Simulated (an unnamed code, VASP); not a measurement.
## Ta (211): VASP beside the unnamed code

One calculation is typed for both programs; each brings its own data sets. How far apart do they land? Of the first pair: The structure shown is the start of the unnamed-code relaxation below; VASP solves that cell, so the two are compared at the walk's first step.

Calculated with the unnamed code; plane waves, with VASP 6.6.1 beside it; LDA and PBE.

### 1. Set-up

The cell holds 10 atoms: 10 Ta. Its edges and angles: a = 2.817 Å, b = 4.600 Å, c = 27.952 Å, α = 90.0°, β = 90.0°, γ = 90.0°. Vacuum lies along c.

### 2. The unnamed code: relaxation, LDA

The unnamed code runs on its default PAW (the set named soft_2) files.

The two programs are compared at the cell with which this relaxation starts, whose forces are those of its first step.

File input.yaml:

```yaml
crystal:
  lattice:
    - [2.8170207957, 0.0, 0.0]
    - [0.0, 4.6001756961, 0.0]
    - [0.0, 0.0, 27.9516070442]
  atoms:
    - { symbol: Ta, position: [0.6666666667, 0.5, 0.2862089463] }
    - { symbol: Ta, position: [0.3333333333, 0.0, 0.3337180694] }
    - { symbol: Ta, position: [0.0, 0.5, 0.3812271924] }
    - { symbol: Ta, position: [0.6666666667, 0.0, 0.4287363155] }
    - { symbol: Ta, position: [0.3333333333, 0.5, 0.4762454385] }
    - { symbol: Ta, position: [0.0, 0.0, 0.5237545615] }
    - { symbol: Ta, position: [0.6666666667, 0.5, 0.5712636845] }
    - { symbol: Ta, position: [0.3333333333, 0.0, 0.6187728076] }
    - { symbol: Ta, position: [0.0, 0.5, 0.6662819306] }
    - { symbol: Ta, position: [0.6666666667, 0.0, 0.7137910537] }
hamiltonian:
  xc: lda
kpoints:
  mp_grid: { grid: [12, 8, 1] }
scf:
  occupations: { method: methfessel_paxton, width: 0.1 }
  convergence: { dr2_threshold: 1.0e-09 }
efield:
  axis: 3
  dipole_correction: true
relax:
  f_tol: 0.01
  max_steps: 40
  constraints: [{ sites: [4, 5] }]
output:
  write_potential: true
  write_density: true
  volumetric_format: npy
```

The run is started by

```console
> dft run input.yaml --threads 2 --pin off --max-ram 4096MiB --backend cpu --events-out ev --progress --plain --runs-dir out
```

Numbers of over 12 decimals in the logs are rounded to 6 here.

The program printed:

```text
Engine: dft, aarch64-unknown-linux-gnu
Pseudopotentials: kind: paw
Pseudopotential: Ta, paw, valence charge 13, recommended cutoff 420 eV (normal), Ta.paw
Functional definition: SPW92
  exchange = slater_x
  correlation = pw_c
Crystal: 10 atoms, lattice volume = 362.219 Å³
Basis set: ecut = 420 eV, 7043 PW (Γ)
Bands: 78, of which v1, the nominal top of the filled ones, is band 65 counted from 1 (64 counted from 0)
Symmetry: 2 space group operations
k-points: 35 of 96 (time reversal used)
Non-local potential: Ta, projectors of the file, l = 0: 3, l = 1: 2, l = 2: 2, l = 3: 1
PAW form: soft (Blöchl's): semilocal exchange-correlation on the pseudo side does not see the compensation charge
PAW frozen core: Ta, regenerated for the run's functional, and the local potential with it (the file was generated under x = pbe(κ = 0.804, μ = 0.219515), c = pbe(β = 0.066725))
PAW one-centre angular grid: Ta, 590 points (default); XC on 64 Gauss nodes
Initial density: superposition of atomic densities (neutral atoms: chi_scale 0, normalization atom), corrected by the library's trained network
Initial wavefunctions: pseudopotential atomic-orbital guess
Functional: x = slater, c = lda
SCF iter   1: F=—  HF=-96821.123742 eV  |F-HF|=—  |Δ(HF+E_count)|=         —  Δρ=1.08e-2  dr2=1.51e1  ethr=1.77e-3  p=0.000 e·Å  D=2.94e-12 V/Å  ΔV_dip=-0.00 eV  dr2_dipole=1.47e-5  V_vac-E_F(+/−)=4.79/4.79 eV  ⟨swp⟩=9.3  Hψ=13240  notcnv=0
efield: sawtooth ramp at fractional position 0.9500 (placed from the atoms, in the widest stretch of the axis that holds none; the zero of the levels goes with the place), width 0.1000; the density the first Hamiltonian is built on has a dipole p = 0.000 e·Å; the dipole correction subtracts the counter field D = 2.94e-12 V/Å, which shifts the + side's vacuum level by -0.00 eV against the − side's; the planar-averaged density in the ramp window peaks in size at 7.7e-5 e/Å³
preconditioner: auto → LDOS  [metal: Δε(μ)=0.014 eV  Ē_g=3.823 eV  σ=0.100 eV  W_gap=0.12  n_scr=64 (ndim 8)  ℏωp=13.8 eV  f_vac=0.450  D(μ)=15.25/eV (n_scr^D=130)  β→1.0]
SCF iter   2: F=—  HF=-96820.850175 eV  |F-HF|=—  |Δ(HF+E_count)|=   2.74e-1  S|Δr|=    0.00e0  Δρ=3.71e-3  dr2=1.17e-1  ethr=1.77e-3  p=-0.000 e·Å  D=-1.83e-6 V/Å  ΔV_dip=0.00 eV  dr2_dipole=3.30e-8  V_vac-E_F(+/−)=4.09/4.09 eV  ⟨swp⟩=3.2  Hψ=3558  notcnv=0  defer=140
SCF iter   3: F=—  HF=-96820.845336 eV  |F-HF|=—  |Δ(HF+E_count)|=   4.84e-3  S|Δr|=    0.00e0  Δρ=1.63e-3  dr2=4.61e-2  ethr=8.98e-5  p=-0.000 e·Å  D=-1.03e-6 V/Å  ΔV_dip=0.00 eV  dr2_dipole=3.02e-7  V_vac-E_F(+/−)=4.07/4.07 eV  ⟨swp⟩=2.3  Hψ=4156  notcnv=0  defer=162
SCF iter   4: F=—  HF=-96820.841817 eV  |F-HF|=—  |Δ(HF+E_count)|=   3.52e-3  S|Δr|=    0.00e0  Δρ=3.21e-4  dr2=7.28e-4  ethr=3.54e-5  p=0.000 e·Å  D=1.30e-5 V/Å  ΔV_dip=-0.00 eV  dr2_dipole=1.60e-6  V_vac-E_F(+/−)=4.00/4.00 eV  ⟨swp⟩=2.1  Hψ=3316  notcnv=0  defer=162
SCF iter   5: F=—  HF=-96820.841778 eV  |F-HF|=—  |Δ(HF+E_count)|=   3.88e-5  S|Δr|=    0.00e0  Δρ=7.04e-5  dr2=3.39e-5  ethr=5.60e-7  p=-0.000 e·Å  D=-1.05e-5 V/Å  ΔV_dip=0.00 eV  dr2_dipole=3.74e-7  V_vac-E_F(+/−)=4.01/4.01 eV  ⟨swp⟩=2.9  Hψ=4271  notcnv=0  defer=162
SCF iter   6: F=—  HF=-96820.841782 eV  |F-HF|=—  |Δ(HF+E_count)|=   3.87e-6  S|Δr|=    0.00e0  Δρ=2.35e-5  dr2=2.93e-6  ethr=2.61e-8  p=0.000 e·Å  D=5.32e-6 V/Å  ΔV_dip=-0.00 eV  dr2_dipole=2.24e-7  V_vac-E_F(+/−)=4.00/4.00 eV  ⟨swp⟩=2.4  Hψ=4134  notcnv=0  defer=162
SCF iter   7: F=—  HF=-96820.842037 eV  |F-HF|=—  |Δ(HF+E_count)|=   2.55e-4  S|Δr|=    0.00e0  Δρ=6.43e-6  dr2=2.98e-7  ethr=2.26e-9  p=-0.000 e·Å  D=-3.50e-6 V/Å  ΔV_dip=0.00 eV  dr2_dipole=2.55e-8  V_vac-E_F(+/−)=4.00/4.00 eV  ⟨swp⟩=2.5  Hψ=4695  notcnv=0  defer=157
SCF iter   8: F=—  HF=-96820.842037 eV  |F-HF|=—  |Δ(HF+E_count)|=   1.03e-7  S|Δr|=    0.00e0  Δρ=1.94e-6  dr2=4.56e-8  ethr=2.29e-10  p=0.000 e·Å  D=2.47e-7 V/Å  ΔV_dip=-0.00 eV  dr2_dipole=2.50e-9  V_vac-E_F(+/−)=4.00/4.00 eV  ⟨swp⟩=2.2  Hψ=4175  notcnv=0  defer=157
SCF iter   9: F=—  HF=-96820.842037 eV  |F-HF|=—  |Δ(HF+E_count)|=   3.64e-8  S|Δr|=    0.00e0  Δρ=5.87e-7  dr2=1.61e-9  ethr=3.51e-11  p=-0.000 e·Å  D=-5.66e-7 V/Å  ΔV_dip=0.00 eV  dr2_dipole=3.36e-10  V_vac-E_F(+/−)=4.00/4.00 eV  ⟨swp⟩=1.7  Hψ=2964  notcnv=0  defer=157
SCF iter  10: F=-96820.842037 eV  HF=-96820.842037 eV  |F-HF|=1.31e-10  |Δ(HF+E_count)|=   2.85e-9  S|Δr|=    0.00e0  Δρ=1.88e-7  dr2=3.04e-10  ethr=1.00e-12  p=-0.000 e·Å  D=-6.70e-8 V/Å  ΔV_dip=0.00 eV  dr2_dipole=3.03e-11  V_vac-E_F(+/−)=4.00/4.00 eV  ⟨swp⟩=9.6  Hψ=17789  notcnv=0
SCF 1 converged in 10 iterations: F = -96820.842037 eV  dr2 = 3.04e-10
  greatest PAW one-centre occupation: 1.000 electrons in one spin orbital (limit 2), on the Ta atom at site 3 (counted from 0), in its partial waves of l = 0
[...]
SCF 6 converged in 8 iterations: F = -96821.144596 eV  dr2 = 8.16e-11
relax step   6: F+E_penalty+E_count = -96821.14459553 eV  Δ(F+E_penalty+E_count) = -1.797e-4 eV  max|allowed force component| = 5.033e-3 eV/Å  Δτ_max = 0.0041 Å  (8 SCF iters, accepted)
NSCF: frozen V_eff on 35 k-points
the band table was solved once a step of the walk had ended and its energy, with any forces and stress, was formed, with the checks that follow a solve (15291 applications of the Hamiltonian). They found nothing against the state; the energy, forces and stress were not computed again (output.eigenvalues in the input reference)
WARN: The output density's exchange-correlation potential varies sharply where the density is thin. Do not read a vacuum level from v_tot or v_xc, or from such a field of the output density. On a cell that repeats whose density bears no net charge and no dipole along the vacuum's axis use v_es (v_loc + v_h of the components); under efield.dipole_correction with no amplitude use v_es + v_field, which holds any externa [...]
SCF converged after 8 iterations
Stability not checked: this state was not tested for a lower state beside it, because cold or Methfessel-Paxton smearing, or corrected tetrahedra, fill the levels in a way that the test cannot read (fill_not_monotonic; see scf.lower_state_search)
Free energy (F): -96821.144596 eV
Harris-Foulkes:  -96821.144596 eV  (|F-HF|=1.46e-11)
Internal energy: -96821.142299 eV  (E = F + TS)
E sigma→0 (E₀):  -96821.144021 eV
Entropy (-TS):   -0.002297 eV (-0.230 meV/atom)
Fermi energy:    7.065496 eV
Dipole field:    D = -0.000000 V/Å  (p = -0.000000 e·Å, saw-weighted, corrected)
Work function:   Φ+ = 4.2553 eV   Φ− = 4.2553 eV
Levels:          The Fermi level and band energies are counted from a zero that moves with the ramp; work functions are not
--- Per-component energies (eV) ---
  E_band       = -2545.042064
  E_kinetic    = 3671.401520
  E_local      = -160280.096156  (includes V_loc(G=0)·N_el)
  E_nonlocal   = 213.615270
  E_hartree    = 78536.310291
  E_xc         = -2167.603100
  E_vxc        = -2039.735377  (∫ρ·V_xc dr)
  E_paw        = -81491.388809  (= ΣΔE_a)
  E_vpaw       = -1182.848845  (= ΣTr[D̂ρ^β])
  E_aug_tail   = 0.001438  (compensation charges beyond the density's cutoff)
  E_efield     = 0.000000  (sawtooth field / dipole correction)
  E_vefield    = 0.000000  (∫n·V_field dr)
  E_ewald      = 64694.028219
  E_core_change = 2.589028  (= ΣΔE_core)
  E_smearing   = -0.002297  (= −TS)
  E_closure    = -0.000000  (closes the sum)
  Σ components = -96821.144596   (vs F -96821.144596, Δ=0.00e0)
--- Forces (eV/Å), atoms counted from 1 ---
  atom   1  Ta    -0.00019263     0.00000000     0.00179215
  atom   2  Ta     0.00210957    -0.00000000    -0.00353514
  atom   3  Ta     0.00170364     0.00000000     0.00502846
  atom   4  Ta     0.00024428     0.00000000    -0.00457764
  atom   5  Ta     0.00575646     0.00000000    -0.14151247
  atom   6  Ta    -0.00577031    -0.00000000     0.14151654
  atom   7  Ta    -0.00024342    -0.00000000     0.00457558
  atom   8  Ta    -0.00170356    -0.00000000    -0.00503294
  atom   9  Ta    -0.00210973     0.00000000     0.00353967
  atom  10  Ta     0.00019306    -0.00000000    -0.00179227
  max |Σ_I F_I| component: 1.27e-5 eV/Å
--- Band table (eV; the first three rows and the last of 35) ---
  k-point 0: bands = [... 61 lower, 6.6627, 6.7902, 7.0720, 7.1104, 7.3279, 7.5322, 7.6183, 7.6569, ... 9 higher]
  k-point 1: bands = [... 61 lower, 6.8035, 6.9274, 7.0218, 7.1666, 7.3379, 7.4834, 7.5545, 7.7057, ... 9 higher]
  k-point 2: bands = [... 61 lower, 7.0266, 7.0781, 7.1040, 7.1528, 7.1749, 7.4179, 7.5144, 7.7941, ... 9 higher]
  k-point 34: bands = [... 61 lower, 6.8675, 7.1414, 7.1414, 7.5163, 7.5163, 7.6492, 7.6492, 8.4752, ... 9 higher]
--- Relaxed structure (6 steps of the walk, 6 accepted, 0 SCFs on fresh bases) ---
  F+E_penalty+E_count = -96821.14459553 eV   max|allowed force component| = 5.033e-3 eV/Å
  atoms:
    - { symbol: Ta, position: [0.737270, 0.500000, 0.292607] }
    - { symbol: Ta, position: [0.325447, 0, 0.332435] }
    - { symbol: Ta, position: [0.016411, 0.500000, 0.381933] }
    - { symbol: Ta, position: [0.669418, 0, 0.428686] }
    - { symbol: Ta, position: [0.3333333333, 0.500000, 0.476245] }
    - { symbol: Ta, position: [0.0, 0.0, 0.523755] }
    - { symbol: Ta, position: [0.663913, 0.500000, 0.571314] }
    - { symbol: Ta, position: [0.316920, 0, 0.618067] }
    - { symbol: Ta, position: [0.00788293, 0.500000, 0.667565] }
    - { symbol: Ta, position: [0.596062, 0, 0.707393] }
```

Wall time 4.7 min (2 threads of Arm Neoverse V2, shared host); peak memory 0.98 GiB.

[end of part 1 of 3]

[Lines on the potential files, build, host, timing and source positions are cut from VASP's logs without a mark.]

[Logs are printed without paths, hosts, clocks, repeated set-up lines and the standing remarks that a program may print on its own settings, such as how far it seeks lower states.]

[Hosts, paths, dates, database ids (printed as entryN), source tags and the programs' standing remarks are cut or masked in the printed files.]

[VASP runs that did not converge can be left out without a line of their own.]
